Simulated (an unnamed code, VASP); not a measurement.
# Cross-check of ZnS (honeycomb ZnS, 1 layer) between VASP and the unnamed code

Wanted: the spread between two codes on one cell, functional and k mesh. Of the first pair: The structure shown is the end of the unnamed-code relaxation below.

Method: plane waves, with VASP 6.6.1 beside it; PBE and PBE with D3(BJ), in the unnamed code.

**1. Set-up**

The cell holds 2 atoms: 1 S and 1 Zn. Its edges and angles: a = 3.888 Å, b = 3.888 Å, c = 17.000 Å, α = 90.0°, β = 90.0°, γ = 120.0°. Vacuum lies along c.

**2. The unnamed code: relaxation, PBE**

The unnamed code runs on its default PAW (the set named soft_2) files.

This run makes the geometry at which the two programs are then compared.

input.yaml reads:

```yaml
crystal:
  lattice:
    - [3.89, 0.0, 0.0]
    - [-1.945, 3.3688388207, 0.0]
    - [0.0, 0.0, 17.0]
  atoms:
    - { symbol: S, position: [0.6666666667, 0.3333333333, 0.5] }
    - { symbol: Zn, position: [0.3333333333, 0.6666666667, 0.5] }
kpoints:
  mp_grid: { grid: [6, 6, 1] }
hamiltonian:
  xc: pbe
scf:
  occupations: { method: fermi_dirac, width: 0.05 }
  convergence: { dr2_threshold: 1.0e-08 }
efield:
  axis: 3
  dipole_correction: true
  ramp_position: 0.97
  ramp_width: 0.04
relax:
  f_tol: 0.01
  cell: { fix: [c, alpha, beta] }
output:
  write_potential: true
  write_density: true
  volumetric_format: npy
```

On the command line:

```bash
> dft run input.yaml --threads 2 --pin off --max-ram 4096MiB --backend cpu --events-out ev --progress --plain --runs-dir out
```

Numbers of over 12 decimals in the logs are rounded to 6 here.

The program printed:

```text
Warning: relax.cell: scf.convergence.dr2_threshold = 1e-8 eV is looser than the 2e-10 eV advised for a relaxation that steers and ends on the stress (1e-10 eV for each atom of the cell: 2). What an SCF threshold leaves in a stress goes as its square root, and in the free energy as the threshold itself, and one threshold admits the most on a small cell: [figures from the program's tests cut] Set scf.convergence.dr2_threshold to 2e-10 eV or tighter. The threshold is an SCF's pass mark: one that does not reach it within its budget of iterations ends unconverged, or closes short of it on a stop that the run arms, and scf.convergence.dr2_threshold's page says what that costs each kind of run
Engine: dft, aarch64-unknown-linux-gnu
Pseudopotentials: kind: paw
Pseudopotential: S, paw, valence charge 6, recommended cutoff 420 eV (normal), S.paw
Pseudopotential: Zn, paw, valence charge 12, recommended cutoff 420 eV (normal), Zn.paw
Functional definition: PBE
  parameter kappa = 0.804
  parameter beta = 0.066725
  exchange = pbe_x(kappa = kappa, mu = beta*pi^2/3)
  correlation = pbe_c(beta = beta)
Crystal: 2 atoms, lattice volume = 222.781 Å³
Basis set: ecut = 420 eV, 4401 PW (Γ), exchange–correlation on 54×54×240 points (8 copies of the dense FFT grid, shifted against one another)
Bands: 13, of which v1, the nominal top of the filled ones, is band 9 counted from 1 (8 counted from 0)
Symmetry: 6 space group operations
k-points: 7 of 36 (time reversal used)
Non-local potential: S, projectors of the file, l = 0: 2, l = 1: 2, l = 2: 2
Non-local potential: Zn, projectors of the file, l = 0: 2, l = 1: 2, l = 2: 3, l = 3: 1
PAW form: soft (Blöchl's): semilocal exchange-correlation on the pseudo side does not see the compensation charge
PAW one-centre angular grid: S, 110 points (default); XC on 64 Gauss nodes
PAW one-centre angular grid: Zn, 590 points (default); XC on 64 Gauss nodes
Initial density: superposition of atomic densities (neutral atoms: chi_scale 0, normalization atom), corrected by the library's trained network
Initial wavefunctions: pseudopotential atomic-orbital guess
Functional: x = pbe(κ = 0.804, μ = 0.219515), c = pbe(β = 0.066725)
SCF iter   1: F=—  HF=-4222.275228 eV  |F-HF|=—  |Δ(HF+E_count)|=         —  Δρ=9.12e-4  dr2=1.96e-3  ethr=1.77e-3  p=-0.000 e·Å  D=-4.44e-5 V/Å  ΔV_dip=0.00 eV  dr2_dipole=3.21e-9  V_vac-E_F(+/−)=4.82/4.82 eV  ⟨swp⟩=6.6  Hψ=633  notcnv=0
efield: sawtooth ramp at fractional position 0.9700 (set: `efield.ramp_position`, or a place that a band, a saddle search or an elastic batch's reference lends), width 0.0400; the density the first Hamiltonian is built on has a dipole p = -0.000 e·Å; the dipole correction subtracts the counter field D = -4.44e-5 V/Å, which shifts the + side's vacuum level by +0.00 eV against the − side's; the planar-averaged density in the ramp window peaks in size at 5.7e-6 e/Å³
preconditioner: auto → none  [insulator: Δε(μ)=2.526 eV  Ē_g=11.162 eV  σ=0.050 eV  W_gap=1.00  n_scr=8 (ndim 8)  ℏωp=10.6 eV  f_vac=0.749  D(μ)=0.00/eV (n_scr^D=0)  ε∞_Penn≈1.9]
SCF iter   2: F=—  HF=-4222.277527 eV  |F-HF|=—  |Δ(HF+E_count)|=   2.30e-3  Δρ=4.07e-4  dr2=2.84e-4  ethr=1.09e-5  p=-0.000 e·Å  D=-8.23e-6 V/Å  ΔV_dip=0.00 eV  dr2_dipole=3.25e-10  V_vac-E_F(+/−)=4.80/4.80 eV  ⟨swp⟩=2.3  Hψ=244  notcnv=0
SCF iter   3: F=—  HF=-4222.278159 eV  |F-HF|=—  |Δ(HF+E_count)|=   6.32e-4  Δρ=2.72e-4  dr2=1.09e-4  ethr=1.58e-6  p=-0.000 e·Å  D=-2.00e-5 V/Å  ΔV_dip=0.00 eV  dr2_dipole=1.10e-9  V_vac-E_F(+/−)=4.79/4.79 eV  ⟨swp⟩=2.0  Hψ=174  notcnv=0
SCF iter   4: F=—  HF=-4222.278308 eV  |F-HF|=—  |Δ(HF+E_count)|=   1.49e-4  Δρ=6.07e-5  dr2=7.72e-6  ethr=6.08e-7  p=-0.000 e·Å  D=-2.70e-6 V/Å  ΔV_dip=0.00 eV  dr2_dipole=3.43e-11  V_vac-E_F(+/−)=4.77/4.77 eV  ⟨swp⟩=2.0  Hψ=169  notcnv=0
SCF iter   5: F=—  HF=-4222.278350 eV  |F-HF|=—  |Δ(HF+E_count)|=   4.25e-5  Δρ=2.35e-5  dr2=2.20e-6  ethr=4.29e-8  p=-0.000 e·Å  D=-8.31e-6 V/Å  ΔV_dip=0.00 eV  dr2_dipole=1.77e-10  V_vac-E_F(+/−)=4.76/4.76 eV  ⟨swp⟩=2.0  Hψ=161  notcnv=0
SCF iter   6: F=—  HF=-4222.278353 eV  |F-HF|=—  |Δ(HF+E_count)|=   2.16e-6  Δρ=3.95e-6  dr2=1.81e-8  ethr=1.22e-8  p=-0.000 e·Å  D=-1.19e-6 V/Å  ΔV_dip=0.00 eV  dr2_dipole=3.94e-11  V_vac-E_F(+/−)=4.76/4.76 eV  ⟨swp⟩=2.0  Hψ=142  notcnv=0
SCF iter   7: F=-4222.278353 eV  HF=-4222.278353 eV  |F-HF|=1.75e-9  |Δ(HF+E_count)|=   4.36e-8  Δρ=8.12e-7  dr2=3.10e-9  ethr=5.56e-11  p=-0.000 e·Å  D=-9.39e-6 V/Å  ΔV_dip=0.00 eV  dr2_dipole=2.92e-10  V_vac-E_F(+/−)=4.76/4.76 eV  ⟨swp⟩=8.9  Hψ=570  notcnv=0
SCF 1 converged in 7 iterations: F = -4222.278353 eV  dr2 = 3.10e-9
  greatest PAW one-centre occupation: 0.986 electrons in one spin orbital (limit 2), on the Zn atom at site 1 (counted from 0), in its partial waves of l = 2
relax step   1: F+E_penalty+E_count = -4222.27835261 eV  Δ(F+E_penalty+E_count) = +0.000e0 eV  max|allowed force component| = 2.108e-5 eV/Å  Δτ_max = 0.0000 Å  P = -0.034 GPa  Ω = 222.781 Å³  fix = [c, alpha, beta]  reactions: c -0.000 GPa  (7 SCF iters, accepted)
[...]
relax step   2: F+E_penalty+E_count = -4222.27841785 eV  Δ(F+E_penalty+E_count) = -6.524e-5 eV  max|allowed force component| = 5.417e-7 eV/Å  Δτ_max = 0.0000 Å  P = -0.018 GPa  Ω = 222.576 Å³  energy of the carried Pulay correction = +1.480e-5 eV  fix = [c, alpha, beta]  reactions: c -0.000 GPa  (5 SCF iters, accepted)
[...]
relax step   3: F+E_penalty+E_count = -4222.27840963 eV  Δ(F+E_penalty+E_count) = +8.215e-6 eV  max|allowed force component| = 1.836e-6 eV/Å  Δτ_max = 0.0000 Å  P = -0.018 GPa  Ω = 222.576 Å³  fix = [c, alpha, beta]  reactions: c -0.000 GPa  stress off target by 2.73e-2 GPa on what of the cell is left free  SCF on the basis re-selected at this cell (its energy is not comparable with the rows above)  (3 SCF iters)
basis re-selected at this cell: Δ(F+E_penalty+E_count) = +8.215e-6 eV, ΔP = -0.000 GPa vs the last step (what re-selecting the basis moved, of the pressure what is left beyond the Pulay correction that the steps carried, after the strain that the cell walked since its last selection, with what the two solves' SCF thresholds leave and, on support functions, any second-order correction that the steps lacked; it is no m [...]
SCF converged after 3 iterations
Free energy (F): -4222.278410 eV
Harris-Foulkes:  -4222.278410 eV  (|F-HF|=2.27e-11)
Internal energy: -4222.278410 eV  (E = F + TS)
E sigma→0 (E₀):  -4222.278410 eV
Fermi energy:    -2.745300 eV
Dipole field:    D = -0.000002 V/Å  (p = -0.000003 e·Å, saw-weighted, corrected)
Work function:   Φ+ = 4.7584 eV   Φ− = 4.7583 eV
Levels:          The Fermi level and band energies are counted from a zero that moves with the ramp; work functions are not
--- Per-component energies (eV) ---
  E_band       = -163.973050
  E_kinetic    = 237.240533
  E_local      = -7089.016185  (includes V_loc(G=0)·N_el)
  E_nonlocal   = 642.045902
  E_hartree    = 3292.759206
  E_xc         = -233.642171
  E_vxc        = -138.404445  (∫ρ·V_xc dr)
  E_paw        = -2427.941770  (= ΣΔE_a)
  E_vpaw       = -401.357019  (= ΣTr[D̂ρ^β])
  E_aug_tail   = -0.000360  (compensation charges beyond the density's cutoff)
  E_efield     = 0.000000  (sawtooth field / dipole correction)
  E_vefield    = 0.000007  (∫n·V_field dr)
  E_ewald      = 1356.276436
  E_smearing   = -0.000000  (= −TS)
  E_closure    = 0.000000  (closes the sum)
  Σ components = -4222.278410   (vs F -4222.278410, Δ=0.00e0)
--- Forces (eV/Å), atoms counted from 1 ---
  atom   1  S      0.00000000     0.00000000     0.00000174
  atom   2  Zn    -0.00000000    -0.00000000    -0.00000193
  max |Σ_I F_I| component: 1.91e-7 eV/Å
--- Stress (GPa, compression-positive) ---
       -0.027289       0.000000       0.000000
        0.000000      -0.027289      -0.000000
        0.000000      -0.000000      -0.000036
  P = ⅓ Tr σ = -0.0182 GPa (-0.182 kbar)
--- Band table (eV; the first three rows and the last of 7) ---
  k-point 0: bands = [... 5 lower, -9.5531, -5.5995, -4.0392, -4.0392, -1.4960, 1.4663, 1.6158, 2.4490]
  k-point 1: bands = [... 5 lower, -9.5404, -5.4732, -5.3293, -4.4693, -0.3365, 1.7301, 1.8169, 2.6926]
  k-point 2: bands = [... 5 lower, -9.5108, -7.3290, -5.2053, -4.6998, 0.1854, 1.2561, 2.5773, 3.6428]
  k-point 6: bands = [... 5 lower, -9.2756, -7.9898, -7.0196, -4.1213, 0.8578, 2.4536, 3.6215, 4.6359]
--- Relaxed structure (2 steps of the walk, 2 accepted, 1 SCFs on fresh bases) ---
  F+E_penalty+E_count = -4222.27840963 eV   max|allowed force component| = 1.836e-6 eV/Å   (the final SCF, on the basis selected at the relaxed cell)
  cell:  # Å, volume = 222.5759 Å³
    - [3.888206, 0, 0]
    - [-1.944103, 3.367285, 0]
    - [0, 0, 17.0]
  atoms:
    - { symbol: S, position: [0.666667, 0.333333, 0.500000] }
    - { symbol: Zn, position: [0.333333, 0.666667, 0.500000] }
```

The job ended after 2.9 s (2 threads of Arm Neoverse V2, shared host; peak memory 0.39 GiB).

**3. VASP: single point, PBE, cell relaxed in part**

The same cell, functional, mesh and smearing now go to VASP, with its own data sets.

Lines of VASP's logs that name or quote its potential files are left out.

INCAR reads:

```
SYSTEM = ZnS
PREC = Accurate
ENCUT = 500
EDIFF = 1E-06
NELM = 120
ISMEAR = -1
SIGMA = 0.05
LREAL = .FALSE.
ALGO = Normal
GGA = PE
NBANDS = 15
LORBIT = 11
LWAVE = .FALSE.
LCHARG = .FALSE.
ISIF = 2
LDIPOL = .TRUE.
IDIPOL = 3
DIPOL = 0.5 0.5 0.5
LVHAR = .TRUE.
LASPH = .TRUE.
GGA_COMPAT = .FALSE.
EFERMI = MIDGAP
NELMDL = -8
KPAR = 2
```

POSCAR reads:

```
ZnS
1.0
    3.8882062353      0.0000000000      0.0000000000
   -1.9441031177      3.3672853750      0.0000000000
    0.0000000000      0.0000000000     17.0000000000
S Zn
1 1
Direct
    0.6666666667      0.3333333333      0.4999998440
    0.3333333334      0.6666666666      0.4999998440
```

KPOINTS reads:

```
Automatic mesh
0
Gamma
6 6 1
0 0 0
```

Potentials, in the order of the species: S and Zn (PBE family, release 64).

On the command line:

```bash
> mpirun -np 2 vasp_std
```

The program printed:

```text
[banner, memory and clock lines left out]
running    2 mpi-ranks, on    1 nodes
 distrk:  each k-point on    1 cores,    2 groups
 distr:  one band on    1 cores,    1 groups

 POSCAR found type information on POSCAR S Zn
 POSCAR found :  2 types and       2 ions
 LDA part: xc-table for (Slater+PW92), standard interpolation
 POSCAR, INCAR and KPOINTS ok, starting setup
 FFT: planning ... GRIDC
 FFT: planning ... GRID_SOFT
 FFT: planning ... GRID
 WAVECAR not read
 entering main loop
       N       E                     dE             d eps       ncg     rms          rms(c)
DAV:   1     0.989303076782E+02    0.98930E+02   -0.67298E+03   210   0.884E+02
DAV:   2     0.547383921195E+01   -0.93456E+02   -0.88376E+02   267   0.190E+02
DAV:   3    -0.664720886279E+01   -0.12121E+02   -0.12048E+02   245   0.662E+01
DAV:   4    -0.701227296289E+01   -0.36506E+00   -0.36467E+00   266   0.131E+01
DAV:   5    -0.702000430094E+01   -0.77313E-02   -0.77311E-02   266   0.188E+00
DAV:   6    -0.702034404226E+01   -0.33974E-03   -0.33974E-03   273   0.405E-01
DAV:   7    -0.702036380970E+01   -0.19767E-04   -0.19767E-04   273   0.943E-02
DAV:   8    -0.702036509396E+01   -0.12843E-05   -0.12841E-05   267   0.240E-02    0.663E+00
DAV:   9    -0.641349300547E+01    0.60687E+00   -0.13865E+00   315   0.338E+01    0.517E+00
DAV:  10    -0.639839443196E+01    0.15099E-01   -0.73827E-01   252   0.585E+00    0.244E+00
DAV:  11    -0.639435101007E+01    0.40434E-02   -0.23537E-02   261   0.130E+00    0.513E-01
DAV:  12    -0.639449550055E+01   -0.14449E-03   -0.41186E-03   266   0.844E-01    0.149E-01
DAV:  13    -0.639464302221E+01   -0.14752E-03   -0.32148E-04   259   0.259E-01    0.675E-02
DAV:  14    -0.639471815830E+01   -0.75136E-04   -0.25322E-04   252   0.145E-01    0.266E-02
DAV:  15    -0.639476904516E+01   -0.50887E-04   -0.11949E-05   253   0.412E-02    0.224E-02
DAV:  16    -0.639497566807E+01   -0.20662E-03   -0.43008E-05   238   0.268E-02    0.202E-02
DAV:  17    -0.639499825273E+01   -0.22585E-04   -0.64157E-07   191   0.842E-03    0.158E-02
DAV:  18    -0.639505204914E+01   -0.53796E-04   -0.13315E-05   231   0.127E-02    0.529E-03
DAV:  19    -0.639506153291E+01   -0.94838E-05   -0.45922E-07   225   0.104E-02    0.190E-03
DAV:  20    -0.639509021136E+01   -0.28678E-04   -0.16294E-06   198   0.388E-03    0.363E-03
DAV:  21    -0.639509254339E+01   -0.23320E-05   -0.68805E-08   182   0.195E-03    0.172E-03
DAV:  22    -0.639510018760E+01   -0.76442E-05   -0.45982E-07   184   0.311E-03    0.817E-04
DAV:  23    -0.639510112261E+01   -0.93501E-06   -0.35820E-08   175   0.203E-03
   1 F= -.63951011E+01 E0= -.63951011E+01  d E =-.218308E-11
```

Parts of OUTCAR (step 3):

```text
ion  position               nearest neighbor table
   1  0.667  0.333  0.500-   2 2.24   2 2.24   2 2.24
   2  0.333  0.667  0.500-   1 2.24   1 2.24   1 2.24

  LATTYP: Found a hexagonal cell.
 ALAT       =     3.8882062353
 C/A-ratio  =     4.3721960645

 Subroutine GETGRP returns: Found 12 space group operations
 (whereof 12 operations were pure point group operations)

The static configuration has the point symmetry D_3h.

 Found      7 irreducible k-points:

   k-points           NKPTS =      7   k-points in BZ     NKDIM =      7   number of bands    NBANDS=     15

   dimension x,y,z NGX =    28 NGY =   28 NGZ =  126
   dimension x,y,z NGXF=    56 NGYF=   56 NGZF=  252

   ENCUT  =  500.0 eV  36.75 Ry    6.06 a.u.   7.09  7.09 30.99*2*pi/ulx,y,z

   NELECT =      18.0000    total number of electrons

 k-points in reciprocal lattice and weights: Automatic mesh
   0.00000000  0.00000000  0.00000000       0.028
   0.16666667  0.00000000  0.00000000       0.167
   0.33333333  0.00000000  0.00000000       0.167
   0.50000000  0.00000000  0.00000000       0.083
   0.16666667  0.16666667  0.00000000       0.167
   0.33333333  0.16666667  0.00000000       0.333
   0.33333333  0.33333333  0.00000000       0.056

 dipolmoment           0.000000      0.000000      0.000028 electrons x Angstroem

 average (electrostatic) potential at core
       1 -94.7515       2 -42.8663

 E-fermi :  -3.4171

 k-point     1 :       0.0000    0.0000    0.0000
  band No.  band energies     occupation
    ...
      5     -10.3116      2.00000
      6     -10.2135      2.00000
      7      -6.2557      2.00000
      8      -4.6903      2.00000
      9      -4.6903      2.00000
     10      -2.1438      0.00000
     11       0.8257      0.00000
     12       0.9760      0.00000
     13       1.7633      0.00000
     14       2.3811      0.00000
    ...

 k-point     2 :       0.1667    0.0000    0.0000
  band No.  band energies     occupation
    ...
      5     -10.3160      2.00000
      6     -10.2007      2.00000
      7      -6.1251      2.00000
      8      -5.9862      2.00000
      9      -5.1191      2.00000
     10      -0.9822      0.00000
     11       1.0860      0.00000
     12       1.1769      0.00000
     13       2.0312      0.00000
     14       2.3423      0.00000
    ...

 k-point     3 :       0.3333    0.0000    0.0000
  band No.  band energies     occupation
    ...
      5     -10.3249      2.00000
      6     -10.1704      2.00000
      7      -7.9804      2.00000
      8      -5.8526      2.00000
      9      -5.3580      2.00000
     10      -0.4601      0.00000
     11       0.6087      0.00000
     12       1.9374      0.00000
     13       3.0176      0.00000
     14       3.0750      0.00000
    ...

  Total        0.0293791      0.0293791     -0.0119170     -0.0000000     -0.0000000     -0.0000000
  in kB        0.2114809      0.2114809     -0.0857824     -0.0000000     -0.0000000     -0.0000000
  external PRESSURE =       0.1123932 kB  Pullay stress =       0.0000000 kB

  energy-cutoff  :      500.00
  volume of cell :      222.58
      direct lattice vectors                 reciprocal lattice vectors
     3.888206235  0.000000000  0.000000000     0.257188004  0.148487563  0.000000000
    -1.944103118  3.367285375  0.000000000     0.000000000  0.296975126  0.000000000
     0.000000000  0.000000000 17.000000000     0.000000000  0.000000000  0.058823529

 POSITION                                       TOTAL-FORCE (eV/Angst)
 -----------------------------------------------------------------------------------
      1.94410      1.12243      8.50000        -0.000000      0.000000      0.000000
      0.00000      2.24486      8.50000         0.000000      0.000000      0.000000
 -----------------------------------------------------------------------------------
    total drift:                               -0.000002      0.000001      0.004734

  FREE ENERGIE OF THE ION-ELECTRON SYSTEM (eV)
  ---------------------------------------------------
  free  energy   TOTEN  =        -6.3951011226 eV

  energy  without entropy=       -6.3951011226  energy(sigma->0) =       -6.39510112

 vacuum level on the upper side and lower side of the slab         1.361         1.360

 total charge
# of ion       s       p       d       tot
------------------------------------------
    1        1.306   2.446   0.000   3.751
    2        0.551   0.458   9.792  10.801
--------------------------------------------------
tot          1.857   2.903   9.792  14.552

[... 3 further parts left out ...]
```

**4. Comparison**

Known differences besides the potentials themselves: the cutoff is 420 eV in the unnamed code and 500 eV in VASP; the unnamed code's pressure holds a Pulay correction, VASP's none. Total energies have different zeros and are not compared.

The two programs side by side:

```
              quantity  unnamed  VASP  difference
        pressure (GPa)   -0.02   0.01       -0.03
gap on the k mesh (eV)   2.543  2.546      -0.003
```

A gap on the mesh is an upper bound, since the band edges may lie between its points. Where the cell holds vacuum, a pressure given here is an average over it and none of the material.

**5. The unnamed code: relaxation, PBE with D3(BJ)**

The two programs are compared at the cell with which this relaxation starts, whose forces are those of its first step. This pair takes another cell of the material, with 4 atoms against 2 for the pair before.

The structure compared here is the start of the unnamed-code relaxation; VASP solves that cell, so the two are compared at the walk's first step.

input.yaml, the sections that differ from step 2:

```yaml
crystal:
  lattice:
    - [3.89, 0.0, 0.0]
    - [-1.945, 3.3688388207, 0.0]
    - [0.0, 0.0, 20.3]
  atoms:
    - { symbol: S, position: [0.6666666667, 0.3333333333, 0.4187192118] }
    - { symbol: Zn, position: [0.3333333333, 0.6666666667, 0.4187192118] }
    - { symbol: S, position: [0.3333333333, 0.6666666667, 0.5812807882] }
    - { symbol: Zn, position: [0.6666666667, 0.3333333333, 0.5812807882] }
hamiltonian:
  xc: pbe
  dispersion: d3bj
# kpoints, scf, efield, relax, output: as in step 2
```

On the command line:

```bash
> dft run input.yaml --threads 2 --pin off --max-ram 4096MiB --backend cpu --events-out ev --progress --plain --runs-dir out
```

The program printed:

```text
[...]
Crystal: 4 atoms, lattice volume = 266.027 Å³
Basis set: ecut = 420 eV, 5263 PW (Γ), exchange–correlation on 54×54×288 points (8 copies of the dense FFT grid, shifted against one another)
[...]
cell:  # Å, volume = 264.8367 Å³
    - [3.881287, 0, 0]
    - [-1.940643, 3.361293, 0]
    - [0, 0, 20.3]
  atoms:
    - { symbol: S, position: [0.666667, 0.333333, 0.422859] }
    - { symbol: Zn, position: [0.333333, 0.666667, 0.450598] }
    - { symbol: S, position: [0.333333, 0.666667, 0.577141] }
    - { symbol: Zn, position: [0.666667, 0.333333, 0.549401] }
[key lines of the parts left out:]
SCF converged after 3 iterations
Free energy (F): -8445.771397 eV
Fermi energy:    -1.391744 eV
Dipole field:    D = -0.000002 V/Å  (p = -0.000003 e·Å, saw-weighted, corrected)
Work function:   Φ+ = 4.9092 eV   Φ− = 4.9092 eV
P = ⅓ Tr σ = 0.0058 GPa (0.058 kbar)
```

Elapsed: 14 s, on 2 threads of Arm Neoverse V2, shared host; peak memory 0.43 GiB.

(Continued in part 2 of 2.)

[Lines on the potential files, build, host, timing and source positions are cut from VASP's logs without a mark.]

[Logs are printed without paths, hosts, clocks, repeated set-up lines and the standing remarks that a program may print on its own settings, such as how far it seeks lower states.]

[Hosts, paths, dates, database ids (printed as entryN), source tags and the programs' standing remarks are cut or masked in the printed files.]

[VASP runs that did not converge can be left out without a line of their own.]
